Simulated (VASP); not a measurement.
# TiZnI3F3 (P1) in VASP: single point with PBE

Aim: the single point of TiZnI3F3 with PBE.

Everything below comes from runs of VASP 6.6.1. Logs are shortened: lines on timing, memory, paths and dates and some standing lists are left out, and cuts for length are marked.

### 1 The cell of the first run

The typed cell holds 8 atoms: a = 7.326 Å, b = 7.390 Å, c = 7.323 Å, α = 60.16°, β = 59.95°, γ = 61.62°.

### 2 Single point, PBE

File INCAR:

```
SYSTEM = TiZnI3F3
ALGO = Normal ; EDIFF = 1E-6
ENCUT = 520 ; GGA = PE
ISIF = 2 ; ISMEAR = 0
LASPH = .True. ; LCHARG = .False.
LREAL = .False. ; LWAVE = .False.
NBANDS = 43 ; NELM = 60
PREC = Accurate ; SIGMA = 0.01
```

File KPOINTS:

```
k-points
0
Gamma
  4 4 4
  0 0 0
```

File POSCAR:

```
TiZnI3F3
1.0
    7.3261139780      0.0000000000      0.0000000000
    3.5129978370      6.5014126850      0.0000000000
    3.6668864140      2.1600097380      5.9592220790
Ti Zn F I
1 1 3 3
Direct
    0.0129479903      0.9532996893      0.0190138066
    0.5909095290      0.2368337973      0.5831718066
    0.2721199650      0.8282643576      0.8481915294
    0.8385063079      0.8234280948      0.0612819315
    0.0469799335      0.8315614902      0.2819878952
    0.2179469383      0.2819014325      0.9014818967
    0.9169867525      0.2688514702      0.5949282806
    0.6036025835      0.2758596682      0.2099428533
```

Potentials or basis: VASP PAW PBE potentials, release 64 (Ti_sv, Zn, F, I).

On the command line:

```bash
$ cat potpaw_PBE.64/Ti_sv/POTCAR potpaw_PBE.64/Zn/POTCAR potpaw_PBE.64/F/POTCAR potpaw_PBE.64/I/POTCAR > POTCAR
$ mpirun -np 1 vasp_std > vasp.out
```

OUTCAR:

```text
SYSTEM = TiZnI3F3
   EDIFF = 1E-6
   ENCUT = 520
   GGA = PE
   ISIF = 2
   ISMEAR = 0
   LASPH = .True.
   LREAL = .False.
   NELM = 60
   PREC = Accurate

 ion  position               nearest neighbor table
   1  0.013  0.953  0.019-   5 1.77   4 1.77   3 1.77   8 2.99   6 3.00   7 3.00
   2  0.591  0.237  0.583-   7 2.56   6 2.56   8 2.56
   3  0.272  0.828  0.848-   1 1.77
   4  0.839  0.823  0.061-   1 1.77
   5  0.047  0.832  0.282-   1 1.77
   6  0.218  0.282  0.901-   2 2.56   1 3.00
   7  0.917  0.269  0.595-   2 2.56   1 3.00
   8  0.604  0.276  0.210-   2 2.56   1 2.99

  LATTYP: Found a triclinic cell.
 ALAT       =     7.3898254853
 B/A-ratio  =     1.0199324618
 C/A-ratio  =     0.9909358153
 COS(alpha) =     0.0011025086
 COS(beta)  =     0.4975535922
 COS(gamma) =     0.5183828195

  Lattice vectors:

 A1 = (   3.5129978370,   6.5014126850,   0.0000000000)
 A2 = (  -3.8131161410,   6.5014126850,   0.0000000000)
 A3 = (   3.6668864140,   2.1600097380,   5.9592220790)

Analysis of symmetry for initial positions (statically):
=====================================================================
 Subroutine PRICEL returns:
 Original cell was already a primitive cell.

 Routine SETGRP: Setting up the symmetry group for a
 triclinic supercell.

 Subroutine GETGRP returns: Found  1 space group operations
 (whereof  1 operations were pure point group operations)
 out of a pool of  2 trial point group operations.

The static configuration has the point symmetry C_1 .

Analysis of symmetry for dynamics (positions and initial velocities):
=====================================================================
 Subroutine PRICEL returns:
 Original cell was already a primitive cell.

 Routine SETGRP: Setting up the symmetry group for a
 triclinic supercell.

 Subroutine GETGRP returns: Found  1 space group operations
 (whereof  1 operations were pure point group operations)
 out of a pool of  2 trial point group operations.

The dynamic configuration has the point symmetry C_1 .

 Subroutine INISYM returns: Found  1 space group operations
 (whereof  1 operations are pure point group operations),
 and found     1 'primitive' translations

----------------------------------------------------------------------------------------

                                     Primitive cell

[... 105 lines left out ...]
   NSW    =      0    number of steps for IOM
   IBRION =     -1    ionic relax: 0-MD 1-quasi-New 2-CG
   NFREE  =      0    steps in history (QN), initial steepest desc. (CG)
   ISIF   =      2    stress and relaxation
   ISYM   =      2    0-nonsym 1-usesym 2-fastsym
   POTIM  = 0.5000    time-step for ionic-motion
   TEBEG  =    0.0;   TEEND  =   0.0 temperature during run
   PSTRESS=    0.0 pullay stress
   NELECT =      66.0000    total number of electrons
   NUPDOWN=      -1.0000    fix difference up-down
   EMIN   =  10.00;   EMAX   =-10.00  energy-range for DOS
   EFERMI =   0.00;   METHOD = LEGACY
   ISMEAR =     0;   SIGMA  =   0.01  broadening in eV -4-tet -1-fermi 0-gaus
   EFERMI_NEDOS =   21; number of points for ismear=-14 and -15
   IALGO  =     38    algorithm
   IMIX   =      4    mixing-type and parameters
     AMIX     =   0.40;   BMIX     =  1.00
     AMIX_MAG =   1.60;   BMIX_MAG =  1.00
  volume/ion in A,a.u.               =      35.48       239.43
  Fermi-wavevector in a.u.,A,eV,Ry     =   1.006698  1.902383 13.788697  1.013441
  Thomas-Fermi vector in A             =   2.139457
   LORBIT       =      0    0 simple, 1 ext, 2 COOP (PROOUT), +10 PAW based schemes
   GGA     = PE    functional components
   LHFCALC =     F    Hartree Fock is set to
   AEXX    =    0.0000 exact exchange contribution
   IVDW    =     0    specifies the selected vdW correction
   LEPSILON=     F    determine dielectric tensor
   LRPA    =     F    only Hartree local field effects (RPA)
 non-spin polarized calculation
 Gauss-broadening in eV      SIGMA  =   0.01
  energy-cutoff  :      520.00
  volume of cell :      283.84
 maximum number of plane-waves:      7677
   NGX = 27   NGY = 27   NGZ = 27

 number of electron      66.0000004 magnetization

 Free energy of the ion-electron system (eV)
  ---------------------------------------------------
  ext. energy  EPLUGINS =         0.00000000
  ---------------------------------------------------
  free energy    TOTEN  =       -33.59049073 eV

  energy without entropy =      -33.59049073  energy(sigma->0) =      -33.59049073

 E-fermi :  -0.5673     XC(G=0):  -6.8505

 val. band max:       -0.6770586138   @ k =   0.0000   0.5000  -0.0000
 cond. band min:       1.0538370829   @ k =   0.0000   0.5000  -0.0000
 fundamental gap:      1.7308956967
 Fermi energy:        -0.5673386677

 k-point     1 :       0.0000    0.0000    0.0000
  band No.  band energies     occupation
      1     -58.8216      2.00000
      2     -35.2432      2.00000
      3     -35.2411      2.00000
      4     -35.0888      2.00000
      5     -23.5812      2.00000
      6     -23.4023      2.00000
[... 1093 lines left out ...]
     42       6.1165      0.00000
     43       6.3413      0.00000

 [... further k-points ...]

------------------------ aborting loop because EDIFF is reached ----------------------------------------

  FORCE on cell =-STRESS in cart. coord.  units (eV):
  Direction    XX          YY          ZZ          XY          YZ          ZX
  --------------------------------------------------------------------------------------
  -------------------------------------------------------------------------------------
  Total        0.3912840      0.2001870      0.3852488      0.0205739      0.0701869     -0.0082984
  in kB        2.2086743      1.1299925      2.1746074      0.1161330      0.3961831     -0.0468417
  external PRESSURE =       1.8377581 kB  Pullay stress =       0.0000000 kB

 VOLUME and BASIS-vectors are now :
 -----------------------------------------------------------------------------
  energy-cutoff  :      520.00
  volume of cell :      283.84
      direct lattice vectors                 reciprocal lattice vectors
     7.326113978  0.000000000  0.000000000     0.136498013 -0.073755851 -0.057257365
     3.512997837  6.501412685  0.000000000     0.000000000  0.153812725 -0.055751737
     3.666886414  2.160009738  5.959222079     0.000000000  0.000000000  0.167807138

 POSITION                                       TOTAL-FORCE (eV/Angst)
 -----------------------------------------------------------------------------------
      3.51352      6.23886      0.11331        -0.004357      0.307561     -0.118850
      7.29949      2.79941      3.47525         0.000071     -0.004138      0.001032
      8.01349      7.21699      5.05456         0.110492     -0.158802     -0.133549
      9.26041      5.48582      0.36519        -0.212112     -0.108840      0.036146
      4.29947      6.01542      1.68043         0.105285     -0.031038      0.210595
      5.89265      3.77997      5.37213        -0.017893      0.001098      0.014512
      9.84396      3.03297      3.54531         0.016896      0.001349      0.002859
      6.16099      2.24696      1.25110         0.001617     -0.007191     -0.012745
 -----------------------------------------------------------------------------------
    total drift:                                0.000412     -0.001459      0.000141

  FREE ENERGIE OF THE ION-ELECTRON SYSTEM (eV)
  ---------------------------------------------------
  free  energy   TOTEN  =       -33.5904907300 eV

  energy  without entropy=      -33.5904907300  energy(sigma->0) =      -33.59049073
```

OSZICAR:

```text
N       E                     dE             d eps       ncg     rms          rms(c)
DAV:   1     0.646716190087E+03    0.64672E+03   -0.28000E+04  3120   0.140E+03
DAV:   2     0.443585071107E+02   -0.60236E+03   -0.57700E+03  3776   0.358E+02
DAV:   3    -0.360382650194E+02   -0.80397E+02   -0.79920E+02  3726   0.144E+02
DAV:   4    -0.407698590720E+02   -0.47316E+01   -0.47208E+01  4808   0.292E+01
DAV:   5    -0.408719153420E+02   -0.10206E+00   -0.10200E+00  4016   0.406E+00    0.218E+01
DAV:   6    -0.339568628394E+02    0.69151E+01   -0.25633E+01  4405   0.593E+01    0.101E+01
DAV:   7    -0.338692110761E+02    0.87652E-01   -0.78674E+00  4241   0.226E+01    0.807E+00
DAV:   8    -0.335992215165E+02    0.26999E+00   -0.78185E-01  3608   0.986E+00    0.253E+00
DAV:   9    -0.336178308644E+02   -0.18609E-01   -0.19065E-01  4287   0.243E+00    0.163E+00
DAV:  10    -0.335894205401E+02    0.28410E-01   -0.58514E-02  3600   0.256E+00    0.300E-01
DAV:  11    -0.335902446313E+02   -0.82409E-03   -0.75855E-03  3591   0.556E-01    0.154E-01
DAV:  12    -0.335903899630E+02   -0.14533E-03   -0.72155E-04  4608   0.234E-01    0.607E-02
DAV:  13    -0.335904786901E+02   -0.88727E-04   -0.14170E-04  3309   0.918E-02    0.184E-02
DAV:  14    -0.335904880174E+02   -0.93274E-05   -0.27990E-05  3920   0.360E-02    0.107E-02
DAV:  15    -0.335904916585E+02   -0.36411E-05   -0.38051E-06  3077   0.142E-02    0.115E-02
DAV:  16    -0.335904907300E+02    0.92851E-06   -0.53686E-06  3800   0.273E-02
   1 F= -.33590491E+02 E0= -.33590491E+02  d E =-.460124E-56
```

Run time: 7.2 min. Hardware: 1 thread of Intel Xeon Platinum 8488C (Sapphire Rapids), shared host; peak memory 0.68 GiB.

What came out:

* Free energy: -33.5905 eV
* Pressure: 0.2 GPa
* Largest force: 0.330 eV/Å
* Band gap on the k mesh: 1.73 eV

Forces in eV/Å, atoms in the order of the input:
```
Ti  -0.004  0.308 -0.119
Zn   0.000 -0.004  0.001
F    0.110 -0.159 -0.134
F   -0.212 -0.109  0.036
F    0.105 -0.031  0.211
I   -0.018  0.001  0.015
I    0.017  0.001  0.003
I    0.002 -0.007 -0.013
```

Stress tensor (GPa, compression positive):
```
0.22 0.01 0.00
0.01 0.11 0.04
0.00 0.04 0.22
```

Caveat: spin-orbit coupling is left out, which moves the levels of the heavy elements.
